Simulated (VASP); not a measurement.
Input:

```yaml
crystal:
  lattice:
    - [1.94034, -3.36077, 0.00000]
    - [1.94034, 3.36077, 0.00000]
    - [0.00000, 0.00000, 4.82604]
  atoms:
    - { symbol: Mn, position: [0.00000, 0.00000, 0.50000] }
    - { symbol: Mn, position: [0.00000, 0.00000, 0.00000] }
    - { symbol: As, position: [0.33333, 0.66667, 0.25000] }
    - { symbol: As, position: [0.66667, 0.33333, 0.75000] }
```

Method: vdW-DF2, VASP's PBE PAW potentials (set 64) (plane waves; VASP). Run with 520 eV cut-off, 9×9×7 Γ-centred mesh, first-order Methfessel-Paxton smearing of 0.10 eV, potentials Mn_pv As.

Q: Estimate the energy per atom (σ→0), band gap (on the k-mesh) with the smallest direct gap where there is one.

A: 
```
Property                                                     Value
------------------------  ----------------------------------------
band gap (on the k-mesh)  none (metal, semimetal or under 0.01 eV)
energy per atom (σ→0)                               -3.703 eV/atom
```

Only differences to runs with the same potentials and settings are physical.

The compound is MnAs in the NiAs type structure. It was relaxed first, which changed the volume by -8 %. The run is not spin-polarised, so no magnetic state was tried.
